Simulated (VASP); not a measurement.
# KYSe3 (Pm-3m) in VASP: notebook

KYSe3 is run at these levels: r2SCAN; tasks: single point.

All numbers are computed with VASP 6.6.1; they aren't measurements. Logs are shortened: lines on timing, memory, paths and dates and some standing lists are left out, and cuts for length are marked.

## 1. The cell of the first run

Symmetry: Pm-3m, No. 221, cubic system. The conventional cell has a = 5.516 Å, b = 5.516 Å, c = 5.516 Å, α = 90.00°, β = 90.00°, γ = 90.00°. K (site symmetry m-3m) has 12 Se at 3.90 Å and 8 Y at 4.78 Å within 5.1 Å. Within 3.6 Å of Y (site symmetry m-3m) lie 6 Se at 2.76 Å. Within 3.6 Å of Se (site symmetry 4/mmm) lie 2 Y at 2.76 Å.

## 2. Single point, r2SCAN

Input file POSCAR:

```
KYSe3
1.0
    5.5160959138      0.0000000000      0.0000000000
    0.0000000000      5.5160959138      0.0000000000
    0.0000000000      0.0000000000      5.5160959138
K Y Se
1 1 3
Direct
    0.0000000000      0.0000000000      0.0000000000
    0.5000000000      0.5000000000      0.5000000000
    0.5000000000      0.5000000000      0.0000000000
    0.0000000000      0.5000000000      0.5000000000
    0.5000000000      0.0000000000      0.5000000000
```

Input file INCAR.step1:

```
SYSTEM = KYSe3
PREC     = Accurate       ! precision mode
ENCUT    = 520            ! plane-wave cutoff, eV
ISMEAR   = -1             ! smearing method
SIGMA    = 0.02           ! smearing width, eV
LREAL    = .FALSE.        ! projectors in reciprocal space
LASPH    = .TRUE.         ! aspherical terms in the spheres
NELM     = 60             ! most SCF steps
NBANDS   = 27             ! bands
GGA      = PE             ! functional
ALGO     = Normal         ! electronic algorithm
EDIFF    = 1E-4           ! SCF threshold, eV
LWAVE    = .TRUE.         ! write WAVECAR
LCHARG   = .FALSE.        ! write CHGCAR
```

Input file INCAR.step2:

```
SYSTEM = KYSe3
PREC     = Accurate       ! precision mode
ENCUT    = 520            ! plane-wave cutoff, eV
EDIFF    = 1E-6           ! SCF threshold, eV
ISMEAR   = -1             ! smearing method
SIGMA    = 0.02           ! smearing width, eV
LREAL    = .FALSE.        ! projectors in reciprocal space
LASPH    = .TRUE.         ! aspherical terms in the spheres
NELM     = 60             ! most SCF steps
ALGO     = Normal         ! electronic algorithm
ISIF     = 2              ! what is computed and relaxed
LWAVE    = .FALSE.        ! write WAVECAR
LCHARG   = .FALSE.        ! write CHGCAR
METAGGA  = R2SCAN         ! meta-GGA
LMIXTAU  = .TRUE.       
NBANDS   = 27             ! bands
ISTART   = 1
```

Input file KPOINTS:

```
Automatic mesh
0
G
  5 5 5
  0 0 0
```

Potentials or basis: VASP PAW PBE potentials, release 64 (K_sv, Y_sv, Se).

The run is started by

```bash
$ cat potpaw_PBE.64/K_sv/POTCAR potpaw_PBE.64/Y_sv/POTCAR potpaw_PBE.64/Se/POTCAR > POTCAR
$ cp INCAR.step1 INCAR
$ mpirun -np 1 vasp_std > vasp.out
$ cp INCAR.step2 INCAR
$ mpirun -np 1 vasp_std > vasp.out
```

OUTCAR:

```text
SYSTEM = KYSe3
   PREC = Accurate
   ENCUT = 520
   EDIFF = 1E-6
   ISMEAR = -1
   LREAL = .FALSE.
   LASPH = .TRUE.
   NELM = 60
   ISIF = 2
   METAGGA = R2SCAN
   ISTART = 1

 ion  position               nearest neighbor table
   1  0.000  0.000  0.000-
   2  0.500  0.500  0.500-   3 2.76   4 2.76   5 2.76   3 2.76   5 2.76   4 2.76
   3  0.500  0.500  0.000-   2 2.76   2 2.76
   4  0.000  0.500  0.500-   2 2.76   2 2.76
   5  0.500  0.000  0.500-   2 2.76   2 2.76

  LATTYP: Found a simple cubic cell.
 ALAT       =     5.5160959138

  Lattice vectors:

 A1 = (   5.5160959138,   0.0000000000,   0.0000000000)
 A2 = (   0.0000000000,   5.5160959138,   0.0000000000)
 A3 = (   0.0000000000,   0.0000000000,   5.5160959138)

Analysis of symmetry for initial positions (statically):
=====================================================================
 Subroutine PRICEL returns:
 Original cell was already a primitive cell.

 Routine SETGRP: Setting up the symmetry group for a
 simple cubic supercell.

 Subroutine GETGRP returns: Found 48 space group operations
 (whereof 48 operations were pure point group operations)
 out of a pool of 48 trial point group operations.

The static configuration has the point symmetry O_h .

Analysis of symmetry for dynamics (positions and initial velocities):
=====================================================================
 Subroutine PRICEL returns:
 Original cell was already a primitive cell.

 Routine SETGRP: Setting up the symmetry group for a
 simple cubic supercell.

 Subroutine GETGRP returns: Found 48 space group operations
 (whereof 48 operations were pure point group operations)
 out of a pool of 48 trial point group operations.

The dynamic configuration has the point symmetry O_h .

 Subroutine INISYM returns: Found 48 space group operations
 (whereof 48 operations are pure point group operations),
 and found     1 'primitive' translations

----------------------------------------------------------------------------------------

                                     Primitive cell

  volume of cell :     167.8400

  direct lattice vectors                    reciprocal lattice vectors
     5.516095914  0.000000000  0.000000000     0.181287638  0.000000000  0.000000000
     0.000000000  5.516095914  0.000000000     0.000000000  0.181287638  0.000000000
     0.000000000  0.000000000  5.516095914     0.000000000  0.000000000  0.181287638

  length of vectors
     5.516095914  5.516095914  5.516095914     0.181287638  0.181287638  0.181287638

  position of ions in fractional coordinates (direct lattice)
     0.000000000  0.000000000  0.000000000
     0.500000000  0.500000000  0.500000000
     0.500000000  0.500000000  0.000000000
     0.000000000  0.500000000  0.500000000
     0.500000000  0.000000000  0.500000000

  ion indices of the primitive-cell ions
   primitive index   ion index
                 1           1
                 2           2
                 3           3
                 4           4
                 5           5

----------------------------------------------------------------------------------------

 KPOINTS: Automatic mesh

Automatic generation of k-mesh.
 Grid dimensions read from file:
 generate k-points for:    5    5    5

 Generating k-lattice:

  Cartesian coordinates                     Fractional coordinates (reciprocal lattice)
     0.036257528  0.000000000  0.000000000     0.200000000  0.000000000  0.000000000
     0.000000000  0.036257528  0.000000000     0.000000000  0.200000000  0.000000000
     0.000000000  0.000000000  0.036257528     0.000000000  0.000000000  0.200000000

  Length of vectors
     0.036257528  0.036257528  0.036257528

  Shift w.r.t. Gamma in fractional coordinates (k-lattice)
     0.000000000  0.000000000  0.000000000

 Subroutine IBZKPT returns following result:
 ===========================================

 Found     10 irreducible k-points:

 Following reciprocal coordinates:
            Coordinates               Weight
  0.000000  0.000000  0.000000      1.000000
  0.200000  0.000000  0.000000      6.000000
  0.400000  0.000000  0.000000      6.000000
  0.200000  0.200000  0.000000     12.000000
  0.400000  0.200000  0.000000     24.000000
  0.400000  0.400000  0.000000     12.000000
  0.200000  0.200000  0.200000      8.000000
  0.400000  0.200000  0.200000     24.000000
  0.400000  0.400000  0.200000     24.000000
  0.400000  0.400000  0.400000      8.000000
   k-points           NKPTS =     10   k-points in BZ     NKDIM =     10   number of bands    NBANDS=     27
   number of dos      NEDOS =    301   number of ions     NIONS =      5
   total plane-waves  NPLWV =  74088
   dimension x,y,z NGX =    42 NGY =   42 NGZ =   42
   dimension x,y,z NGXF=    84 NGYF=   84 NGZF=   84
   ions per type =               1   1   3
   NGX,Y,Z   is equivalent  to a cutoff of  12.66, 12.66, 12.66 a.u.
   NGXF,Y,Z  is equivalent  to a cutoff of  25.32, 25.32, 25.32 a.u.
 SYSTEM =  KYSe3
   PREC   = accura    normal or accurate (medium, high low for compatibility)
   ISTART =      1    job   : 0-new  1-cont  2-samecut
   ICHARG =      0    charge: 1-file 2-atom 10-const
   ISPIN  =      1    spin polarized calculation?
   LNONCOLLINEAR =      F non collinear calculations
   LSORBIT =      F    spin-orbit coupling
   LASPH  =      T    aspherical Exc in radial PAW
   ENCUT  =  520.0 eV  38.22 Ry    6.18 a.u.  10.26 10.26 10.26*2*pi/ulx,y,z
   NELM   =     60;   NELMIN=  2; NELMDL=  0     # of ELM steps
   EDIFF  = 0.1E-05   stopping-criterion for ELM
   LREAL  =      F    real-space projection
   EDIFFG = 0.1E-04   stopping-criterion for IOM
   NSW    =      0    number of steps for IOM
   IBRION =     -1    ionic relax: 0-MD 1-quasi-New 2-CG
   NFREE  =      0    steps in history (QN), initial steepest desc. (CG)
   ISIF   =      2    stress and relaxation
   ISYM   =      2    0-nonsym 1-usesym 2-fastsym
   POTIM  = 0.5000    time-step for ionic-motion
   TEBEG  =    0.0;   TEEND  =   0.0 temperature during run
   PSTRESS=    0.0 pullay stress
   NELECT =      38.0000    total number of electrons
   NUPDOWN=      -1.0000    fix difference up-down
   EMIN   =  10.00;   EMAX   =-10.00  energy-range for DOS
   EFERMI =   0.00;   METHOD = LEGACY
   ISMEAR =    -1;   SIGMA  =   0.02  broadening in eV -4-tet -1-fermi 0-gaus
   EFERMI_NEDOS =   21; number of points for ismear=-14 and -15
   IALGO  =     38    algorithm
   IMIX   =      4    mixing-type and parameters
     AMIX     =   0.40;   BMIX     =  1.00
     AMIX_MAG =   1.60;   BMIX_MAG =  1.00
  volume/ion in A,a.u.               =      33.57       226.53
  Fermi-wavevector in a.u.,A,eV,Ry     =   0.997786  1.885543 13.545655  0.995578
  Thomas-Fermi vector in A             =   2.129966
   LORBIT       =      0    0 simple, 1 ext, 2 COOP (PROOUT), +10 PAW based schemes
   METAGGA = R2SCAN    functional components
   LHFCALC =     F    Hartree Fock is set to
   AEXX    =    0.0000 exact exchange contribution
   IVDW    =     0    specifies the selected vdW correction
   LEPSILON=     F    determine dielectric tensor
   LRPA    =     F    only Hartree local field effects (RPA)
 non-spin polarized calculation
  energy-cutoff  :      520.00
  volume of cell :      167.84
 maximum number of plane-waves:      4553
 NGX is ok and might be reduce to    42
   NGX = 21   NGY = 21   NGZ = 21

 number of electron      37.9999993 magnetization

 Free energy of the ion-electron system (eV)
  ---------------------------------------------------
  ext. energy  EPLUGINS =         0.00000000
  ---------------------------------------------------
  free energy    TOTEN  =       -75.24940188 eV

  energy without entropy =      -75.23546606  energy(sigma->0) =      -75.24243397

 E-fermi :   0.0464     XC(G=0):  -8.4232

 val. band max:        0.0327274931   @ k =   0.4000   0.2000   0.0000
 cond. band min:       0.1023409309   @ k =   0.4000   0.0000   0.0000
 fundamental gap:      0.0696134378
 Fermi energy:         0.0463995229

 k-point     1 :       0.0000    0.0000    0.0000
  band No.  band energies     occupation
      1     -42.6309      2.00000
      2     -30.6286      2.00000
      3     -22.0432      2.00000
      4     -22.0432      2.00000
      5     -22.0432      2.00000
      6     -13.3243      2.00000
[... 19 lines left out ...]
     26       5.1979      0.00000
     27       5.9632      0.00000

 k-point     2 :       0.2000    0.0000    0.0000
  band No.  band energies     occupation
      1     -42.6309      2.00000
      2     -30.6285      2.00000
      3     -22.0528      2.00000
      4     -22.0430      2.00000
      5     -22.0430      2.00000
      6     -13.3352      2.00000
[... 19 lines left out ...]
     26       5.7126      0.00000
     27       6.2114      0.00000

 k-point     3 :       0.4000    0.0000    0.0000
  band No.  band energies     occupation
      1     -42.6308      2.00000
      2     -30.6285      2.00000
      3     -22.0682      2.00000
      4     -22.0426      2.00000
      5     -22.0426      2.00000
      6     -13.3518      2.00000
[... 19 lines left out ...]
     26       6.0144      0.00000
     27       6.5060      0.00000

 k-point     4 :       0.2000    0.2000    0.0000
  band No.  band energies     occupation
      1     -42.6308      2.00000
      2     -30.6285      2.00000
      3     -22.0526      2.00000
      4     -22.0525      2.00000
      5     -22.0427      2.00000
      6     -13.3361      2.00000
[... 19 lines left out ...]
     26       6.2801      0.00000
     27       6.7015      0.00000
[... 96 lines left out ...]
      4     -22.0519      2.00000
      5     -22.0519      2.00000
      6     -13.3427      2.00000
[... 19 lines left out ...]
     26       6.9997      0.00000
     27       7.1338      0.00000

 k-point     9 :       0.4000    0.4000    0.2000
  band No.  band energies     occupation
      1     -42.6308      2.00000
      2     -30.6283      2.00000
      3     -22.0673      2.00000
      4     -22.0673      2.00000
      5     -22.0515      2.00000
      6     -13.3367      2.00000
[... 19 lines left out ...]
     26       7.4074      0.00000
     27       7.6301      0.00000

 k-point    10 :       0.4000    0.4000    0.4000
  band No.  band energies     occupation
      1     -42.6308      2.00000
      2     -30.6283      2.00000
      3     -22.0669      2.00000
      4     -22.0669      2.00000
      5     -22.0669      2.00000
      6     -13.3322      2.00000
[... 19 lines left out ...]
     26       6.9852      0.00000
     27       7.0771      0.00000

------------------------ aborting loop because EDIFF is reached ----------------------------------------

  FORCE on cell =-STRESS in cart. coord.  units (eV):
  Direction    XX          YY          ZZ          XY          YZ          ZX
  --------------------------------------------------------------------------------------
  -------------------------------------------------------------------------------------
  Total       -0.0282546     -0.0282546     -0.0282546      0.0000000      0.0000000      0.0000000
  in kB       -0.2697141     -0.2697141     -0.2697141      0.0000000      0.0000000      0.0000000
  external PRESSURE =      -0.2697141 kB  Pullay stress =       0.0000000 kB

 VOLUME and BASIS-vectors are now :
 -----------------------------------------------------------------------------
  energy-cutoff  :      520.00
  volume of cell :      167.84
      direct lattice vectors                 reciprocal lattice vectors
     5.516095914  0.000000000  0.000000000     0.181287638  0.000000000  0.000000000
     0.000000000  5.516095914  0.000000000     0.000000000  0.181287638  0.000000000
     0.000000000  0.000000000  5.516095914     0.000000000  0.000000000  0.181287638

 POSITION                                       TOTAL-FORCE (eV/Angst)
 -----------------------------------------------------------------------------------
      0.00000      0.00000      0.00000         0.000000      0.000000      0.000000
      2.75805      2.75805      2.75805         0.000000      0.000000      0.000000
      2.75805      2.75805      0.00000         0.000000      0.000000      0.000000
      0.00000      2.75805      2.75805         0.000000      0.000000      0.000000
      2.75805      0.00000      2.75805         0.000000      0.000000      0.000000
 -----------------------------------------------------------------------------------
    total drift:                                0.000000     -0.000000     -0.000000

  FREE ENERGIE OF THE ION-ELECTRON SYSTEM (eV)
  ---------------------------------------------------
  free  energy   TOTEN  =       -75.2494018829 eV

  energy  without entropy=      -75.2354660562  energy(sigma->0) =      -75.24243397
```

Run time: 7.5 min. Hardware: 1 thread of Intel Xeon 8481C, shared host; peak memory 0.32 GiB.

What came out:

```yaml
Free_energy: -75.2494 eV
Pressure: 0.0 GPa
Band_gap_on_the_k_mesh: zero (bands 19 and 20 overlap by 0.52 eV)
```

Caveat: the PAW data sets were made with another functional, which shifts forces and pressure a little.

## 3. Single point, r2SCAN

This run uses another cell than the first one, of 32.90 Å³/atom.

POSCAR: that of step 2 with these lines changed.

```diff
@@ -2,5 +2,5 @@
 1.0
-    5.5160959138      0.0000000000      0.0000000000
-    0.0000000000      5.5160959138      0.0000000000
-    0.0000000000      0.0000000000      5.5160959138
+    5.4790740203      0.0000000000      0.0000000000
+    0.0000000000      5.4790740203      0.0000000000
+    0.0000000000      0.0000000000      5.4790740203
 K Y Se
```

INCAR.step1: that of step 2 with these lines changed.

```diff
@@ -7,3 +7,3 @@
 LASPH    = .TRUE.         ! aspherical terms in the spheres
-NELM     = 60             ! most SCF steps
+NELM     = 100            ! most SCF steps
 NBANDS   = 27             ! bands
```

INCAR.step2: that of step 2 with these lines changed.

```diff
@@ -8,3 +8,3 @@
 LASPH    = .TRUE.         ! aspherical terms in the spheres
-NELM     = 60             ! most SCF steps
+NELM     = 100            ! most SCF steps
 ALGO     = Normal         ! electronic algorithm
```

Input file KPOINTS:

```
Automatic mesh
0
G
  4 4 4
  0 0 0
```

Potentials or basis: VASP PAW PBE potentials, release 64 (K_sv, Y_sv, Se).

The run is started by

```bash
$ cat potpaw_PBE.64/K_sv/POTCAR potpaw_PBE.64/Y_sv/POTCAR potpaw_PBE.64/Se/POTCAR > POTCAR
$ cp INCAR.step1 INCAR
$ mpirun -np 1 vasp_std > vasp.out
$ cp INCAR.step2 INCAR
$ mpirun -np 1 vasp_std > vasp.out
```

It took 3.8 min on 1 thread of Intel Xeon 8481C, shared host; peak memory 0.32 GiB.

It converged, with:

| Property | Result |
| --- | --- |
| Free energy | -75.2046 eV |
| Pressure | 0.9 GPa |
| Band gap on the k mesh | zero (bands 19 and 20 overlap by 0.64 eV) |

Levels at points of the mesh, in eV from the Fermi level:
| k point | band 15 | band 16 | band 17 | band 18 | band 19 | band 20 | band 21 | band 22 | band 23 | band 24 |
| --- | --- | --- | --- | --- | --- | --- | --- | --- | --- | --- |
| (0.00, 0.00, 0.00) | -0.43 | -0.43 | -0.43 | 0.16 | 0.16 | 0.16 | 3.10 | 3.10 | 3.10 | 4.12 |
| (0.50, 0.00, 0.00) | -1.44 | -1.25 | -1.25 | -0.75 | -0.04 | -0.04 | 3.22 | 5.04 | 5.04 | 5.18 |
| (0.50, 0.50, 0.00) | -1.27 | -1.27 | -1.09 | -1.00 | -1.00 | 0.55 | 5.08 | 5.08 | 5.52 | 5.70 |
| (0.50, 0.50, 0.50) | -2.48 | -2.19 | -2.19 | 0.57 | 0.57 | 0.57 | 4.78 | 5.84 | 5.84 | 5.84 |

Caveat: the PAW data sets were made with another functional, which shifts forces and pressure a little.

The gap in the log of VASP goes by the Fermi energy; the results here count the filled bands.